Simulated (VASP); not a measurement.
Method: PBEsol GGA, VASP's PBE PAW potentials (set 64) (plane waves; VASP 6.6.1).

VASP ran on this input.

### INCAR
```
EDIFFG = -0.02   ! ionic stop
ISIF = 3
LCHARG = .FALSE.
PREC = Accurate
ISMEAR = 0   ! Gaussian
PSTRESS = 100
LMAXMIX = 4   ! l cut-off of mixed one-centre charges
NSW = 40
ALGO = Normal   ! blocked Davidson
SIGMA = 0.05
NELM = 100   ! most electronic steps
LASPH = .TRUE.   ! aspherical one-centre terms
IBRION = 2
GGA = PS   ! PBEsol
SYSTEM = ZnO
ENCUT = 620
LREAL = .FALSE.   ! projection in real space or not
EDIFF = 1E-6
LWAVE = .FALSE.
```

### POSCAR
```
ZnO
1
    3.1691631255    -0.0000000000     0.0000000000
   -1.5845815628     2.7445762030     0.0000000000
   -0.0000000000     0.0000000000     5.1289280845
Zn O
2 2
Direct
  0.3333330000   0.6666670000   0.9985152785
  0.6666670000   0.3333330000   0.4985152785
  0.3333330000   0.6666670000   0.3764847215
  0.6666670000   0.3333330000   0.8764847215
```

**KPOINTS**
```
Automatic
0
G
8 8 5
0 0 0
```

POTCAR, in this order: Zn O (PBE.64 set). Program: vasp_std.

Output

OUTCAR:
```
 ion  position               nearest neighbor table
   1  0.333  0.667  0.999-   4 1.93   4 1.93   4 1.93   3 1.94
   2  0.667  0.333  0.499-   3 1.93   3 1.93   3 1.93   4 1.94
   3  0.333  0.667  0.376-   2 1.93   2 1.93   2 1.93   1 1.94
   4  0.667  0.333  0.876-   1 1.93   1 1.93   1 1.93   2 1.94
  LATTYP: Found a hexagonal cell.
 ALAT       =     3.1691631255
 C/A-ratio  =     1.6183856373
 Subroutine PRICEL returns:
 Original cell was already a primitive cell.
 Subroutine GETGRP returns: Found 12 space group operations
The static configuration has the point symmetry C_3v.
 The point group associated with its full space group is C_6v.
The dynamic configuration has the point symmetry C_3v.
 Subroutine INISYM returns: Found 12 space group operations
 Subroutine IBZKPT returns following result:
 Found     30 irreducible k-points:

 Following reciprocal coordinates:
            Coordinates               Weight
  0.000000  0.000000  0.000000      1.000000
  0.125000 -0.000000  0.000000      6.000000
  0.250000 -0.000000  0.000000      6.000000
  0.375000  0.000000  0.000000      6.000000
  0.500000 -0.000000  0.000000      3.000000
  0.125000  0.125000  0.000000      6.000000
  0.250000  0.125000  0.000000     12.000000
  0.375000  0.125000  0.000000     12.000000
  0.250000  0.250000  0.000000      6.000000
  0.375000  0.250000  0.000000      6.000000
  0.000000  0.000000  0.200000      2.000000
  0.125000 -0.000000  0.200000     12.000000
  0.250000 -0.000000  0.200000     12.000000
  0.375000  0.000000  0.200000     12.000000
  0.500000 -0.000000  0.200000      6.000000
  0.125000  0.125000  0.200000     12.000000
  0.250000  0.125000  0.200000     24.000000
  0.375000  0.125000  0.200000     24.000000
  0.250000  0.250000  0.200000     12.000000
  0.375000  0.250000  0.200000     12.000000
  0.000000  0.000000  0.400000      2.000000
  0.125000 -0.000000  0.400000     12.000000
  0.250000 -0.000000  0.400000     12.000000
  0.375000  0.000000  0.400000     12.000000
  0.500000 -0.000000  0.400000      6.000000
  0.125000  0.125000  0.400000     12.000000
  0.250000  0.125000  0.400000     24.000000
  0.375000  0.125000  0.400000     24.000000
  0.250000  0.250000  0.400000     12.000000
  0.375000  0.250000  0.400000     12.000000
   k-points           NKPTS =     30   k-points in BZ     NKDIM =     30   number of bands    NBANDS=     22
   number of dos      NEDOS =    301   number of ions     NIONS =      4
   total plane-waves  NPLWV =  32928
   dimension x,y,z NGX =    28 NGY =   28 NGZ =   42
   dimension x,y,z NGXF=    56 NGYF=   56 NGZF=   84
   ions per type =               2   2
   PREC   = accura    normal or accurate (medium, high low for compatibility)
   ISTART =      0    job   : 0-new  1-cont  2-samecut
   ICHARG =      2    charge: 1-file 2-atom 10-const
   ISPIN  =      1    spin polarized calculation?
   LNONCOLLINEAR =      F non collinear calculations
   LSORBIT =      F    spin-orbit coupling
   INIWAV =      1    electr: 0-lowe 1-rand  2-diag
   ENCUT  =  620.0 eV  45.57 Ry    6.75 a.u.   6.43  6.43 10.41*2*pi/ulx,y,z
   NELM   =    100;   NELMIN=  2; NELMDL= -5     # of ELM steps
   EDIFF  = 0.1E-05   stopping-criterion for ELM
   LREAL  =      F    real-space projection
   NLSPLINE    = F    spline interpolate recip. space projectors
   LMAXMIX     =    4 max onsite mixed and CHGCAR
   VOSKOWN=      0    Vosko Wilk Nusair interpolation
   EDIFFG = -.2E-01   stopping-criterion for IOM
   NSW    =     40    number of steps for IOM
   NBLOCK =      1;   KBLOCK =     40    inner block; outer block
   IBRION =      2    ionic relax: 0-MD 1-quasi-New 2-CG
   NFREE  =      1    steps in history (QN), initial steepest desc. (CG)
...
```

File OSZICAR:
```
       N       E                     dE             d eps       ncg     rms          rms(c)
DAV:   1     0.307544668506E+03    0.30754E+03   -0.21183E+04  1328   0.275E+03
DAV:   2     0.105302825505E+02   -0.29701E+03   -0.28456E+03  1404   0.483E+02
DAV:   3    -0.215010598899E+02   -0.32031E+02   -0.31808E+02  1500   0.165E+02
DAV:   4    -0.221444746074E+02   -0.64341E+00   -0.64257E+00  1524   0.246E+01
DAV:   5    -0.221493611286E+02   -0.48865E-02   -0.48863E-02  1464   0.206E+00    0.162E+01
DAV:   6    -0.192289260793E+02    0.29204E+01   -0.99124E+00  2352   0.700E+01    0.106E+01
DAV:   7    -0.193702954111E+02   -0.14137E+00   -0.23382E+00  1352   0.181E+01    0.610E+00
DAV:   8    -0.193785379591E+02   -0.82425E-02   -0.67555E-01  2004   0.839E+00    0.168E+00
DAV:   9    -0.193263284812E+02    0.52209E-01   -0.14637E-01  2110   0.718E+00    0.338E-01
DAV:  10    -0.193289555410E+02   -0.26271E-02   -0.48426E-02  1368   0.173E+00    0.146E-01
DAV:  11    -0.193287868477E+02    0.16869E-03   -0.19624E-03  1878   0.824E-01    0.345E-02
DAV:  12    -0.193288176040E+02   -0.30756E-04   -0.26339E-04  1556   0.340E-01    0.141E-02
DAV:  13    -0.193288202109E+02   -0.26070E-05   -0.18604E-05  1484   0.916E-02    0.742E-03
DAV:  14    -0.193288208749E+02   -0.66396E-06   -0.28300E-06  1298   0.219E-02
   1 F= -.16544393E+02 E0= -.16544393E+02  d E =-.165444E+02
```

**OUTCAR**
```
------------------------ aborting loop because EDIFF is reached ----------------------------------------
  FORCE on cell =-STRESS in cart. coord.  units (eV):
  Direction    XX          YY          ZZ          XY          YZ          ZX
  --------------------------------------------------------------------------------------
  Total        2.7469244      2.7469252      2.7190192     -0.0000000      0.0000000      0.0000000
  in kB       98.6531120     98.6531427     97.6509246     -0.0000000      0.0000000      0.0000000
  external PRESSURE =      -1.6809402 kB  Pullay stress =     100.0000000 kB
  volume of cell :       44.61
      direct lattice vectors                 reciprocal lattice vectors
     3.169163125  0.000000000  0.000000000     0.315540715  0.182177489  0.000000000
    -1.584581563  2.744576203  0.000000000     0.000000000  0.364354977  0.000000000
     0.000000000  0.000000000  5.128928085     0.000000000  0.000000000  0.194972513
  FREE ENERGIE OF THE ION-ELECTRON SYSTEM (eV)
  ---------------------------------------------------
  free  energy   TOTEN  =       -19.3288208749 eV

  energy  without entropy=      -19.3288208749  energy(sigma->0) =      -19.32882087
  enthalpy is  TOTEN    =       -16.5443933722 eV   P V=        2.7844275026

 reached required accuracy - stopping structural energy minimisation
```
(Selected blocks of OUTCAR.)

**OUTCAR**
```
 val. band max:        1.6692543241   @ k =   0.0000   0.0000   0.0000

 cond. band min:       2.4336903058   @ k =   0.0000   0.0000   0.0000


 Fermi energy:         1.9659103300

 k-point     1 :       0.0000    0.0000    0.0000
  band No.  band energies     occupation
      1     -16.9342      2.00000
      2     -16.0921      2.00000
      3      -4.6088      2.00000
      4      -4.3970      2.00000
      5      -4.3970      2.00000
      6      -4.3632      2.00000
      7      -4.1795      2.00000
      8      -4.1795      2.00000
      9      -2.9942      2.00000
     10      -2.9942      2.00000
     11      -2.7470      2.00000
     12      -2.7470      2.00000
     13      -2.4521      2.00000
     14       0.7879      2.00000
     15       0.7880      2.00000
     16       1.5582      2.00000
     17       1.6693      2.00000
     18       1.6693      2.00000
     19       2.4337      0.00000
     20       7.0343      0.00000
     21       9.9277      0.00000
     22      14.8007      0.00000

 k-point     2 :       0.1250   -0.0000    0.0000
  band No.  band energies     occupation
      1     -16.8350      2.00000
      2     -16.0478      2.00000
      3      -4.5480      2.00000
      4      -4.4330      2.00000
      5      -4.3440      2.00000
      6      -4.3099      2.00000
      7      -4.1894      2.00000
      8      -4.1028      2.00000
      9      -3.0386      2.00000
     10      -2.9986      2.00000
     11      -2.7383      2.00000
     12      -2.6970      2.00000
     13      -2.4684      2.00000
     14       0.2048      2.00000
     15       0.5645      2.00000
     16       0.8539      2.00000
     17       1.4447      2.00000
     18       1.5484      2.00000
     19       3.4659      0.00000
     20       7.6982      0.00000
     21       9.8993      0.00000
     22      13.3058      0.00000

 k-point     3 :       0.2500   -0.0000    0.0000
  band No.  band energies     occupation
      1     -16.5784      2.00000
...
```

The structure was generated: ZnO was put into the wurtzite type (P6_3mc), which need not be its known phase. It was relaxed first under an external pressure of 10 GPa.
